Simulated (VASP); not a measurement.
All values below come from AM05 GGA, VASP's PBE PAW potentials (set 64) (plane waves; VASP).

Input for VASP

POSCAR:
```
W
1
   -1.5757398899     1.5757398899     1.5757398899
    1.5757398899    -1.5757398899     1.5757398899
    1.5757398899     1.5757398899    -1.5757398899
W
1
Direct
  0.0000000000   0.0000000000   0.0000000000
```

### INCAR
```
SYSTEM = W
PREC = Accurate
ENCUT = 520
EDIFF = 1E-7
NELM = 100
ALGO = Normal
LREAL = .FALSE.
LASPH = .TRUE.
ISMEAR = 0
SIGMA = 0.05
GGA = AM
LMAXMIX = 6
LWAVE = .FALSE.
LCHARG = .FALSE.
LORBIT = 11
ICHARG = 11
```

File KPOINTS:
```
k-points along high-symmetry lines
15
Line-mode
Reciprocal
  0.000000   0.000000   0.000000 ! GAMMA
  0.500000  -0.500000   0.500000 ! H

  0.500000  -0.500000   0.500000 ! H
  0.000000   0.000000   0.500000 ! N

  0.000000   0.000000   0.500000 ! N
  0.000000   0.000000   0.000000 ! GAMMA

  0.000000   0.000000   0.000000 ! GAMMA
  0.250000   0.250000   0.250000 ! P

  0.250000   0.250000   0.250000 ! P
  0.500000  -0.500000   0.500000 ! H

  0.250000   0.250000   0.250000 ! P
  0.000000   0.000000   0.500000 ! N
```

POTCAR, in this order: W_sv (PBE.64 set). Program: vasp_std. Read from the step before: CHGCAR.

What VASP printed:

### OSZICAR
```
       N       E                     dE             d eps       ncg     rms          rms(c)
DAV:   1     0.758315989003E+02    0.75832E+02   -0.79710E+03  1988   0.145E+03
DAV:   2    -0.124982080001E+02   -0.88330E+02   -0.85183E+02  2097   0.334E+02
DAV:   3    -0.140059491977E+02   -0.15077E+01   -0.14853E+01  2228   0.421E+01
DAV:   4    -0.140147112060E+02   -0.87620E-02   -0.87606E-02  2171   0.343E+00
DAV:   5    -0.140147813999E+02   -0.70194E-04   -0.70194E-04  2213   0.317E-01
DAV:   6    -0.140147826484E+02   -0.12485E-05   -0.12483E-05  2187   0.402E-02
DAV:   7    -0.140147826778E+02   -0.29404E-07   -0.28073E-07  2206   0.558E-03
   1 F= -.14014783E+02 E0= -.14014414E+02  d E =-.737568E-03
```

### OUTCAR
```
 val. band max:       11.6731081043   @ k =   0.0000   0.0000   0.1786

 cond. band min:      11.6898698787   @ k =   0.0536   0.0536   0.4464



 k-point     1 :       0.0000    0.0000    0.0000
  band No.  band energies     occupation
      1     -62.7592      2.00000
      2     -26.2734      2.00000
      3     -26.2734      2.00000
      4     -26.2734      2.00000
      5       1.7056      2.00000
      6      10.1934      2.00000
      7      10.1934      2.00000
      8      10.1934      2.00000
      9      13.7014      0.00000
     10      13.7014      0.00000
     11      25.9978      0.00000

 k-point     2 :       0.0357   -0.0357    0.0357
  band No.  band energies     occupation
      1     -62.7557      2.00000
      2     -26.2987      2.00000
      3     -26.2848      2.00000
      4     -26.2848      2.00000
      5       1.8321      2.00000
      6      10.1794      2.00000
      7      10.1794      2.00000
      8      10.2512      2.00000
      9      13.5016      0.00000
     10      13.7689      0.00000
     11      26.2137      0.00000

 k-point     3 :       0.0714   -0.0714    0.0714
  band No.  band energies     occupation
      1     -62.7454      2.00000
      2     -26.3710      2.00000
      3     -26.3183      2.00000
      4     -26.3183      2.00000
      5       2.2030      2.00000
      6      10.1487      2.00000
      7      10.1487      2.00000
      8      10.4234      2.00000
      9      12.9531      0.00000
     10      13.9632      0.00000
     11      26.8171      0.00000

 k-point     4 :       0.1071   -0.1071    0.1071
  band No.  band energies     occupation
      1     -62.7290      2.00000
      2     -26.4803      2.00000
      3     -26.3727      2.00000
      4     -26.3727      2.00000
      5       2.7929      2.00000
      6      10.1313      2.00000
      7      10.1313      2.00000
      8      10.7074      2.00000
      9      12.1693      0.00000
     10      14.2558      0.00000
...
```

The density is held fixed in this step, so its total energy and stress have no physical meaning. Unless said otherwise, spin-orbit coupling is left out, though it shifts the bands of the heavy elements here.

The crystal is W in the bcc structure, a metal: the "val. band max" and "cond. band min" above are only the levels on this path next to the Fermi level of this step, and their distance is no band gap. That Fermi level and the occupations come from filling the k-points on the path alone; the crystal's own Fermi level has to be taken from the self-consistent run on a full mesh. It was relaxed first.
